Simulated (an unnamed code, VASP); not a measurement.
# Cross-check of Ga2O3 (partly crystallised Ga2O3) between VASP and the unnamed code, part 2 of 4

One calculation is typed for both programs; each brings its own data sets. How far apart do they land? Of the first pair: The cell is taken from a series of runs on this material, whose earlier steps may have relaxed, scaled, displaced or heated it; both programs get it as it stands.

VASP 6.6.1 and the unnamed code.

So far. Step 2 (VASP: single point, revPBE, pair 1): The run ends at a pressure of 10.64 GPa, with forces up to 1.4 eV/Å.

### 3. The unnamed code: single point, revPBE, pair 1

Level of this step: the unnamed code beside VASP: Kohn-Sham DFT, plane waves, revPBE (unnamed code).

The unnamed code runs on its PAW soft_1 files.

The same cell, functional and mesh now go to the unnamed code, which takes its cutoff from its data sets.

input.yaml

```yaml
crystal:
  lattice:
    - [9.33167, 0.0, 0.0]
    - [0.0, 9.33167, 0.0]
    - [0.0, 0.0, 9.33167]
  atoms:
    - { symbol: Ga, position: [0.13748, 0.86501, 0.40975] }
    - { symbol: Ga, position: [0.06631, 0.56324, 0.93424] }
    - { symbol: Ga, position: [0.85909, 0.32859, 0.43112] }
    - { symbol: Ga, position: [0.85788, 0.05538, 0.27405] }
    - { symbol: Ga, position: [0.34803, 0.57508, 0.7865] }
    - { symbol: Ga, position: [0.14426, 0.28698, 0.42766] }
    - { symbol: Ga, position: [0.50983, 0.94446, 0.92703] }
    - { symbol: Ga, position: [0.87023, 0.05849, 0.60612] }
    - { symbol: Ga, position: [0.54602, 0.82348, 0.59827] }
    - { symbol: Ga, position: [0.56055, 0.81958, 0.28296] }
    - { symbol: Ga, position: [0.10062, 0.2761, 0.77058] }
    - { symbol: Ga, position: [0.83631, 0.78104, 0.43892] }
    - { symbol: Ga, position: [0.6021, 0.5342, 0.59944] }
    - { symbol: Ga, position: [0.13323, 0.05579, 0.06399] }
    - { symbol: Ga, position: [0.59382, 0.25511, 0.09038] }
    - { symbol: Ga, position: [0.35086, 0.04762, 0.59402] }
    - { symbol: Ga, position: [0.57478, 0.23732, 0.45238] }
    - { symbol: Ga, position: [0.61097, 0.57269, 0.95112] }
    - { symbol: Ga, position: [0.83325, 0.78155, 0.77265] }
    - { symbol: Ga, position: [0.32154, 0.77722, 0.09901] }
    - { symbol: Ga, position: [0.16787, 0.88239, 0.77644] }
    - { symbol: Ga, position: [0.07029, 0.56659, 0.60478] }
    - { symbol: Ga, position: [0.33833, 0.55108, 0.43864] }
    - { symbol: Ga, position: [0.8872, 0.31664, 0.10635] }
    - { symbol: Ga, position: [0.59147, 0.52434, 0.26253] }
    - { symbol: Ga, position: [0.83676, 0.78638, 0.10678] }
    - { symbol: Ga, position: [0.78607, 0.36693, 0.7747] }
    - { symbol: Ga, position: [0.27746, 0.39624, 0.10149] }
    - { symbol: Ga, position: [0.36914, 0.06641, 0.25836] }
    - { symbol: Ga, position: [0.8469, 0.05444, 0.92847] }
    - { symbol: Ga, position: [0.41527, 0.25793, 0.79932] }
    - { symbol: Ga, position: [0.07962, 0.56724, 0.26424] }
    - { symbol: O, position: [0.99303, 0.21568, 0.27811] }
    - { symbol: O, position: [0.9427, 0.71017, 0.2718] }
    - { symbol: O, position: [0.49331, 0.19215, 0.62144] }
    - { symbol: O, position: [0.92911, 0.70387, 0.60225] }
    - { symbol: O, position: [0.20618, 0.90775, 0.5879] }
    - { symbol: O, position: [0.26987, 0.19087, 0.1152] }
    - { symbol: O, position: [0.50836, 0.43436, 0.43442] }
    - { symbol: O, position: [0.7137, 0.89446, 0.92888] }
    - { symbol: O, position: [0.2351, 0.42604, 0.60315] }
    - { symbol: O, position: [0.52494, 0.18957, 0.26699] }
    - { symbol: O, position: [0.97042, 0.94954, 0.78032] }
    - { symbol: O, position: [0.20063, 0.62675, 0.08916] }
    - { symbol: O, position: [0.42262, 0.66946, 0.27576] }
    - { symbol: O, position: [0.9164, 0.6934, 0.94312] }
    - { symbol: O, position: [0.23781, 0.9148, 0.95751] }
    - { symbol: O, position: [0.44855, 0.92178, 0.73892] }
    - { symbol: O, position: [0.0218, 0.44905, 0.10186] }
    - { symbol: O, position: [0.01152, 0.19948, 0.94967] }
    - { symbol: O, position: [0.16798, 0.66957, 0.77695] }
    - { symbol: O, position: [0.95804, 0.95866, 0.09619] }
    - { symbol: O, position: [0.27628, 0.14358, 0.42718] }
    - { symbol: O, position: [0.9614, 0.95527, 0.43532] }
    - { symbol: O, position: [0.74925, 0.39175, 0.26426] }
    - { symbol: O, position: [0.68389, 0.64186, 0.75888] }
    - { symbol: O, position: [0.51322, 0.43742, 0.783] }
    - { symbol: O, position: [0.47069, 0.93104, 0.43525] }
    - { symbol: O, position: [0.42797, 0.65132, 0.60734] }
    - { symbol: O, position: [0.51368, 0.15429, 0.9377] }
    - { symbol: O, position: [0.24703, 0.14282, 0.75927] }
    - { symbol: O, position: [0.24907, 0.4084, 0.89255] }
    - { symbol: O, position: [0.78769, 0.16826, 0.76954] }
    - { symbol: O, position: [0.67003, 0.6622, 0.13002] }
    - { symbol: O, position: [0.6564, 0.67641, 0.44007] }
    - { symbol: O, position: [0.7381, 0.89652, 0.27575] }
    - { symbol: O, position: [0.75948, 0.15157, 0.44164] }
    - { symbol: O, position: [0.97977, 0.44664, 0.77276] }
    - { symbol: O, position: [0.48582, 0.43345, 0.09471] }
    - { symbol: O, position: [0.73198, 0.89777, 0.61138] }
    - { symbol: O, position: [0.2422, 0.42358, 0.30033] }
    - { symbol: O, position: [0.768, 0.15042, 0.10091] }
    - { symbol: O, position: [0.00957, 0.22081, 0.58424] }
    - { symbol: O, position: [0.21716, 0.92037, 0.23841] }
    - { symbol: O, position: [0.4418, 0.69374, 0.93321] }
    - { symbol: O, position: [0.74468, 0.39951, 0.58213] }
    - { symbol: O, position: [0.74214, 0.40175, 0.96742] }
    - { symbol: O, position: [0.47383, 0.92188, 0.12922] }
    - { symbol: O, position: [0.17519, 0.66906, 0.43312] }
    - { symbol: O, position: [0.00065, 0.46107, 0.43326] }
kpoints:
  mp_grid: { grid: [1, 1, 1] }
hamiltonian:
  xc: revpbe
  pseudopotentials: { kind: paw, paw: { folder: soft_1 } }
scf:
  occupations: { method: fixed }
output:
  forces: true
```

Run with:

```sh
> dft run input.yaml --threads 4 --pin off --max-ram 8192MiB --backend cpu --events-out ev --progress --plain --runs-dir out
```

Numbers of over 12 decimals in the logs are rounded to 6 here.

Output:

```text
Engine: dft, x86_64-unknown-linux-gnu
Pseudopotentials: kind: paw
Pseudopotential: Ga, paw, valence charge 13, recommended cutoff 420 eV (normal), soft_1/Ga.paw
Pseudopotential: O, paw, valence charge 6, recommended cutoff 420 eV (normal), soft_1/O.paw
Functional definition: revPBE
  parameter kappa = 1.245
  parameter beta = 0.066725
  exchange = pbe_x(kappa = kappa, mu = beta*pi^2/3)
  correlation = pbe_c(beta = beta)
Crystal: 80 atoms, lattice volume = 812.602 Å³
Basis set: ecut = 420 eV, 15895 PW (Γ), exchange–correlation on 128×128×128 points (8 copies of the dense FFT grid, shifted against one another)
Bands: 432, of which v1, the nominal top of the filled ones, is band 352 counted from 1 (351 counted from 0)
Symmetry: 1 space group operations
Space group: P1 (ITA 1), of the structure as read, at distance tolerance 9.3e-5 Å
k-points: 1
Non-local potential: Ga, projectors of the file, l = 0: 2, l = 1: 2, l = 2: 3, l = 3: 1
Non-local potential: O, projectors of the file, l = 0: 2, l = 1: 2, l = 2: 1
PAW form: soft (Blöchl's): semilocal exchange-correlation on the pseudo side does not see the compensation charge
PAW frozen core: Ga, regenerated for the run's functional, and the local potential with it (the file was generated under x = pbe(κ = 0.804, μ = 0.219515), c = pbe(β = 0.066725))
PAW frozen core: O, regenerated for the run's functional, and the local potential with it (the file was generated under x = pbe(κ = 0.804, μ = 0.219515), c = pbe(β = 0.066725))
PAW one-centre angular grid: Ga, 590 points (default); XC on 64 Gauss nodes
PAW one-centre angular grid: O, 110 points (default); XC on 64 Gauss nodes
Initial density: superposition of atomic densities (chi_scale 0.1, normalization cell, long waves kept (reshape's long-wave potential 0.09 eV rms))
Initial wavefunctions: pseudopotential atomic-orbital guess
Functional: x = revpbe(κ = 1.245, μ = 0.219515), c = pbe(β = 0.066725)
SCF iter   1: F=—  HF=-148515.274132 eV  |F-HF|=—  |Δ(HF+E_count)|=         —  Δρ=1.26e-1  dr2=6.00e1  ethr=3.10e-3  ⟨swp⟩=4.0  Hψ=1128  notcnv=0  defer=72
preconditioner: auto → Resta (q_TF=auto, 2.664 Å⁻¹)  ε∞=4.3  [insulator: Δε(μ)=2.649 eV  Ē_g=18.895 eV  n_scr=250 (ndim 8)  ℏωp=34.6 eV  f_vac=0.002  ε∞_Penn≈4.3]
SCF iter   2: F=—  HF=-148500.368252 eV  |F-HF|=—  |Δ(HF+E_count)|=    1.49e1  Δρ=5.65e-2  dr2=1.18e1  ethr=3.10e-3  ⟨swp⟩=2.0  Hψ=799  notcnv=0  defer=72
SCF iter   3: F=—  HF=-148496.575559 eV  |F-HF|=—  |Δ(HF+E_count)|=    3.79e0  Δρ=1.64e-2  dr2=1.54e0  ethr=1.68e-3  ⟨swp⟩=3.0  Hψ=577  notcnv=0  defer=73
SCF iter   4: F=—  HF=-148496.246419 eV  |F-HF|=—  |Δ(HF+E_count)|=   3.29e-1  Δρ=4.89e-3  dr2=1.62e-1  ethr=2.19e-4  ⟨swp⟩=2.0  Hψ=667  notcnv=0  defer=77
SCF iter   5: F=—  HF=-148496.367360 eV  |F-HF|=—  |Δ(HF+E_count)|=   1.21e-1  Δρ=2.70e-3  dr2=4.45e-2  ethr=2.30e-5  ⟨swp⟩=3.0  Hψ=714  notcnv=0  defer=78
SCF iter   6: F=—  HF=-148496.404895 eV  |F-HF|=—  |Δ(HF+E_count)|=   3.75e-2  Δρ=7.72e-4  dr2=5.57e-3  ethr=6.32e-6  ⟨swp⟩=2.0  Hψ=777  notcnv=0  defer=78
SCF iter   7: F=—  HF=-148496.410116 eV  |F-HF|=—  |Δ(HF+E_count)|=   5.22e-3  Δρ=6.20e-4  dr2=2.62e-3  ethr=7.92e-7  ⟨swp⟩=2.0  Hψ=714  notcnv=0  defer=78
SCF iter   8: F=—  HF=-148496.410049 eV  |F-HF|=—  |Δ(HF+E_count)|=   6.70e-5  Δρ=8.95e-5  dr2=7.73e-5  ethr=3.72e-7  ⟨swp⟩=2.0  Hψ=704  notcnv=0  defer=74
SCF iter   9: F=—  HF=-148496.411459 eV  |F-HF|=—  |Δ(HF+E_count)|=   1.41e-3  Δρ=7.53e-5  dr2=3.74e-5  ethr=1.10e-8  ⟨swp⟩=2.0  Hψ=712  notcnv=0  defer=72
SCF iter  10: F=—  HF=-148496.411459 eV  |F-HF|=—  |Δ(HF+E_count)|=   5.71e-7  Δρ=1.75e-5  dr2=2.35e-6  ethr=5.31e-9  ⟨swp⟩=2.0  Hψ=712  notcnv=0  defer=72
SCF iter  11: F=—  HF=-148496.411464 eV  |F-HF|=—  |Δ(HF+E_count)|=   4.31e-6  Δρ=8.19e-6  dr2=4.95e-7  ethr=3.34e-10  ⟨swp⟩=2.0  Hψ=712  notcnv=0  defer=72
SCF iter  12: F=—  HF=-148496.411464 eV  |F-HF|=—  |Δ(HF+E_count)|=   3.06e-7  Δρ=6.79e-6  dr2=2.95e-7  ethr=7.03e-11  ⟨swp⟩=2.0  Hψ=712  notcnv=0  defer=72
SCF iter  13: F=-148496.411464 eV  HF=-148496.411464 eV  |F-HF|=1.11e-8  |Δ(HF+E_count)|=   3.78e-9  Δρ=1.23e-6  dr2=1.27e-8  ethr=1.42e-11  ⟨swp⟩=2.0  Hψ=1467  notcnv=0
SCF 1 converged in 13 iterations: F = -148496.411464 eV  dr2 = 1.27e-8
  greatest PAW one-centre occupation: 0.998 electrons in one spin orbital (limit 2), on the Ga atom at site 12 (counted from 0), in its partial waves of l = 2
SCF converged after 13 iterations
Free energy (F): -148496.411464 eV
Harris-Foulkes:  -148496.411464 eV  (|F-HF|=1.11e-8)
Internal energy: -148496.411464 eV  (E = F + TS)
E sigma→0 (E₀):  -148496.411464 eV
Fermi energy:    8.854817 eV
--- Per-component energies (eV) ---
  E_band       = -401.702294
  E_kinetic    = 11733.979942
  E_local      = -54385.217928  (includes V_loc(G=0)·N_el)
  E_nonlocal   = -284.345323
  E_hartree    = 32153.934888
  E_xc         = -5431.866828
  E_vxc        = -6137.228330  (∫ρ·V_xc dr)
  E_paw        = -72050.897027  (= ΣΔE_a)
  E_vpaw       = -15636.795823  (= ΣTr[D̂ρ^β])
  E_aug_tail   = 0.030419  (compensation charges beyond the density's cutoff)
  E_ewald      = -60228.427103
  E_core_change = -3.602505  (= ΣΔE_core)
  E_smearing   = -0.000000  (= −TS)
  E_closure    = 0.000000  (closes the sum)
  Σ components = -148496.411464   (vs F -148496.411464, Δ=0.00e0)
--- Forces (eV/Å), atoms counted from 1 ---
  atom   1  Ga     0.09791365    -0.01581760     0.01460677
  atom   2  Ga    -0.33269318     0.24917194     0.17789577
  atom   3  Ga    -0.01851323     0.20877444    -0.60046568
  atom   4  Ga     0.76460665     0.62786030    -0.14447485
  atom   5  Ga     0.31702893    -0.24960979     0.18728551
  atom   6  Ga    -0.35464712     0.09094282     0.42989727
  atom   7  Ga     0.85761034     0.21634830    -0.48285878
  atom   8  Ga     0.19863630     0.55260933     0.59134918
  atom   9  Ga     0.17089481     0.18132714    -0.62537875
  atom  10  Ga    -0.63240764    -0.53009592     0.93188863
  atom  11  Ga    -0.41566563     0.01719777    -0.08718976
  atom  12  Ga    -0.15378037    -0.62465162     0.20163516
  atom  13  Ga     0.12892090     0.47146535     0.03176277
  atom  14  Ga    -0.34763571     0.45008181    -0.34398380
  atom  15  Ga    -0.17459975     0.38217707    -0.11513127
  atom  16  Ga    -0.15932116     0.69504038    -0.41842956
  atom  17  Ga    -0.32098380     0.08504251    -0.11198034
  atom  18  Ga    -0.19747422     0.04308006    -0.23950088
  atom  19  Ga    -0.06970027    -0.26876873    -0.28286773
  atom  20  Ga     0.06401413    -0.25159509     0.00231222
  atom  21  Ga    -0.84329130    -0.32759503     0.21892163
  atom  22  Ga     0.12494999    -0.61177481    -0.21460152
  atom  23  Ga    -0.04300781     0.01303372     0.29251442
  atom  24  Ga    -0.15768911    -0.25100787     0.37588156
[...]
atom  73  O     -0.05427328    -0.29929516     0.05845360
  atom  74  O      0.37814187     0.10156522    -0.48723905
  atom  75  O     -0.04049444     0.14030969     0.03402500
  atom  76  O     -0.27127028    -0.13862876     0.71047950
  atom  77  O     -0.45755009     0.17987614    -0.28564857
  atom  78  O     -0.45297100     0.11888285    -0.54108937
  atom  79  O     -0.49603397     0.05820089    -0.12780877
  atom  80  O      0.67976421     0.22851277    -0.13538780
  max |Σ_I F_I| component: 1.07e-5 eV/Å
```

The job ended after 19 s (4 threads of Intel Xeon Platinum 8488C (Sapphire Rapids), shared host; peak memory 1.3 GiB).

Reading the cycles: dr2 is the Hartree energy of the density residual (eV), the measure of convergence; HF is the Harris–Foulkes estimate of the energy, which meets the free energy F at convergence.

### 4. Differences

Known differences besides the potentials themselves: fixed occupations in the unnamed code, narrow Gaussian smearing in VASP; the cutoff is 420 eV in the unnamed code and 520 eV in VASP (PREC = Accurate, projectors in real space); the unnamed code makes its cores anew for this functional, VASP keeps those of its PBE data sets. Total energies have different zeros and are not compared.

Compared:

```
              quantity  unnamed  VASP  difference
gap on the k mesh (eV)   2.184  2.163      +0.021
```

Forces on 10 of the 80 atoms, those with the largest forces and the largest differences (eV/Å; atoms numbered as in POSCAR):

```
atom        unnamed x, y, z           VASP x, y, z
 Ga4   0.765, 0.628, -0.144   0.748, 0.612, -0.142
 Ga6   -0.355, 0.091, 0.430   -0.305, 0.037, 0.424
 Ga7   0.858, 0.216, -0.483   0.836, 0.210, -0.508
Ga10  -0.632, -0.530, 0.932  -0.601, -0.501, 0.923
Ga20   0.064, -0.252, 0.002  0.024, -0.301, -0.005
Ga24  -0.158, -0.251, 0.376  -0.099, -0.193, 0.367
Ga29   -0.735, 0.619, 0.356   -0.714, 0.644, 0.373
 O41  -0.378, 0.851, -0.630  -0.353, 0.821, -0.589
 O44  -0.683, -0.975, 0.367  -0.649, -0.955, 0.367
 O49   1.175, 0.877, -0.169   1.151, 0.834, -0.169
```

The forces differ by 18 meV/Å r.m.s., which is 5.2 % of the r.m.s. force of 0.357 eV/Å (both taken over all components). A gap on the mesh is an upper bound, since the band edges may lie between its points.

### 5. The unnamed code: relaxation, revPBE

The two programs are compared at the cell with which this relaxation starts, whose forces are those of its first step. The cell compared in this pair holds 877.02 Å³, against 812.60 Å³ for the pair before.

The structure compared here is the start of the unnamed-code relaxation; VASP solves that cell, so the two are compared at the walk's first step.

input.yaml

```yaml
crystal:
  lattice:
    - [9.80886, 0.05476, -0.05823]
    - [0.05421, 9.72073, 0.10888]
    - [-0.05765, 0.10888, 9.1998]
  atoms:
    - { symbol: Ga, position: [0.13358, 0.87426, 0.41788] }
    - { symbol: Ga, position: [0.06415, 0.57032, 0.94349] }
    - { symbol: Ga, position: [0.85502, 0.34093, 0.43475] }
    - { symbol: Ga, position: [0.85918, 0.0557, 0.27303] }
    - { symbol: Ga, position: [0.3338, 0.56151, 0.77085] }
    - { symbol: Ga, position: [0.13015, 0.28283, 0.41596] }
    - { symbol: Ga, position: [0.54426, 0.95802, 0.92378] }
    - { symbol: Ga, position: [0.89477, 0.07188, 0.60793] }
    - { symbol: Ga, position: [0.53546, 0.83915, 0.59588] }
    - { symbol: Ga, position: [0.55233, 0.81848, 0.27469] }
    - { symbol: Ga, position: [0.11915, 0.27889, 0.79449] }
    - { symbol: Ga, position: [0.82519, 0.77389, 0.43659] }
    - { symbol: Ga, position: [0.60753, 0.54501, 0.59564] }
    - { symbol: Ga, position: [0.13786, 0.04304, 0.07116] }
    - { symbol: Ga, position: [0.59759, 0.24618, 0.0989] }
    - { symbol: Ga, position: [0.33437, 0.06425, 0.61741] }
    - { symbol: Ga, position: [0.58198, 0.24045, 0.44827] }
    - { symbol: Ga, position: [0.59516, 0.55909, 0.9389] }
    - { symbol: Ga, position: [0.81945, 0.77174, 0.76351] }
    - { symbol: Ga, position: [0.32183, 0.76155, 0.06379] }
    - { symbol: Ga, position: [0.13064, 0.86133, 0.77938] }
    - { symbol: Ga, position: [0.06841, 0.56849, 0.60166] }
    - { symbol: Ga, position: [0.33783, 0.56423, 0.43273] }
    - { symbol: Ga, position: [0.8671, 0.34257, 0.12132] }
    - { symbol: Ga, position: [0.59607, 0.53308, 0.26454] }
    - { symbol: Ga, position: [0.82683, 0.77401, 0.10344] }
    - { symbol: Ga, position: [0.81803, 0.35753, 0.77888] }
    - { symbol: Ga, position: [0.29761, 0.37247, 0.10784] }
    - { symbol: Ga, position: [0.36054, 0.06887, 0.28147] }
    - { symbol: Ga, position: [0.86815, 0.05515, 0.93275] }
    - { symbol: Ga, position: [0.46012, 0.25666, 0.78194] }
    - { symbol: Ga, position: [0.07301, 0.57825, 0.2628] }
    - { symbol: O, position: [0.97614, 0.22804, 0.28992] }
    - { symbol: O, position: [0.92371, 0.70256, 0.27118] }
    - { symbol: O, position: [0.507, 0.16658, 0.61212] }
    - { symbol: O, position: [0.92298, 0.6932, 0.60135] }
    - { symbol: O, position: [0.20592, 0.92126, 0.60218] }
    - { symbol: O, position: [0.27285, 0.17867, 0.12651] }
    - { symbol: O, position: [0.51492, 0.43196, 0.43703] }
    - { symbol: O, position: [0.72891, 0.90505, 0.93326] }
    - { symbol: O, position: [0.24558, 0.47427, 0.6033] }
    - { symbol: O, position: [0.52819, 0.16486, 0.27159] }
    - { symbol: O, position: [0.95394, 0.93884, 0.76426] }
    - { symbol: O, position: [0.17333, 0.65223, 0.09919] }
    - { symbol: O, position: [0.42908, 0.65918, 0.26651] }
    - { symbol: O, position: [0.91578, 0.70308, 0.93606] }
    - { symbol: O, position: [0.21758, 0.90877, 0.94906] }
    - { symbol: O, position: [0.45216, 0.93003, 0.74816] }
    - { symbol: O, position: [0.00532, 0.46109, 0.10613] }
    - { symbol: O, position: [0.03578, 0.17112, 0.94327] }
    - { symbol: O, position: [0.15506, 0.6677, 0.77592] }
    - { symbol: O, position: [0.95399, 0.96725, 0.10825] }
    - { symbol: O, position: [0.27481, 0.15678, 0.44013] }
    - { symbol: O, position: [0.95342, 0.95178, 0.43756] }
    - { symbol: O, position: [0.74152, 0.39527, 0.27109] }
    - { symbol: O, position: [0.67737, 0.63701, 0.76737] }
    - { symbol: O, position: [0.50036, 0.44027, 0.77424] }
    - { symbol: O, position: [0.46425, 0.92335, 0.41991] }
    - { symbol: O, position: [0.4407, 0.66215, 0.59637] }
    - { symbol: O, position: [0.53199, 0.15292, 0.93813] }
    - { symbol: O, position: [0.28391, 0.18676, 0.76528] }
    - { symbol: O, position: [0.22998, 0.42314, 0.91879] }
    - { symbol: O, position: [0.80402, 0.16449, 0.76892] }
    - { symbol: O, position: [0.66392, 0.65204, 0.10771] }
    - { symbol: O, position: [0.6632, 0.66164, 0.42145] }
    - { symbol: O, position: [0.73376, 0.89032, 0.26312] }
    - { symbol: O, position: [0.76838, 0.15874, 0.45144] }
    - { symbol: O, position: [0.99477, 0.43928, 0.77818] }
    - { symbol: O, position: [0.49412, 0.41347, 0.10298] }
    - { symbol: O, position: [0.72369, 0.87384, 0.60047] }
    - { symbol: O, position: [0.23547, 0.42905, 0.29544] }
    - { symbol: O, position: [0.77657, 0.16651, 0.1042] }
    - { symbol: O, position: [0.03309, 0.21641, 0.59814] }
    - { symbol: O, position: [0.2157, 0.93965, 0.24882] }
    - { symbol: O, position: [0.42041, 0.65859, 0.92364] }
    - { symbol: O, position: [0.74756, 0.40432, 0.59495] }
    - { symbol: O, position: [0.73789, 0.39978, 0.95623] }
    - { symbol: O, position: [0.46189, 0.89764, 0.10184] }
    - { symbol: O, position: [0.16475, 0.68058, 0.42551] }
    - { symbol: O, position: [0.00973, 0.45437, 0.43799] }
kpoints:
  mp_grid: { grid: [1, 1, 1] }
hamiltonian:
  xc: revpbe
  pseudopotentials: { kind: paw, paw: { folder: soft_1 } }
scf:
  occupations: { method: fixed }
output:
  forces: true
  eigenvalues: true
  stress: true
relax:
  f_tol: 0.05
  max_steps: 70
```

Output:

```text
Warning: output.stress: scf.convergence.dr2_threshold = 1e-7 eV (the SCF's general default) is looser than the 8e-9 eV advised for a printed stress (1e-10 eV for each atom of the cell: 80). What an SCF threshold leaves in a stress goes as its square root, and in the free energy as the threshold itself, and one threshold admits the most on a small cell: [figures from the program's tests cut] Every solve of this run an [...]
[...]
Crystal: 80 atoms, lattice volume = 877.017 Å³
[...]
- { symbol: O, position: [0.507433, 0.167687, 0.611969] }
    - { symbol: O, position: [0.924246, 0.694471, 0.601727] }
    - { symbol: O, position: [0.206616, 0.920408520566, 0.601347] }
    - { symbol: O, position: [0.271794, 0.179054, 0.125918] }
    - { symbol: O, position: [0.513355, 0.433613, 0.436447] }
    - { symbol: O, position: [0.728240, 0.904473, 0.933108] }
[...]
- { symbol: O, position: [0.736287, 0.396939, 0.958164] }
    - { symbol: O, position: [0.461904, 0.899575, 0.103230] }
    - { symbol: O, position: [0.166077, 0.679489, 0.425768] }
    - { symbol: O, position: [0.00879444, 0.454589, 0.437493] }
```

The job ended after 36 s (4 threads of Intel Xeon Platinum 8488C (Sapphire Rapids), shared host; peak memory 1.4 GiB).

(Part 2 of 4 ends here.)

[Lines on the potential files, build, host, timing and source positions are cut from VASP's logs without a mark.]

[Logs are printed without paths, hosts, clocks, repeated set-up lines and the standing remarks that a program may print on its own settings, such as how far it seeks lower states.]

[Hosts, paths, dates, database ids (printed as entryN), source tags and the programs' standing remarks are cut or masked in the printed files.]

[VASP runs that did not converge can be left out without a line of their own.]
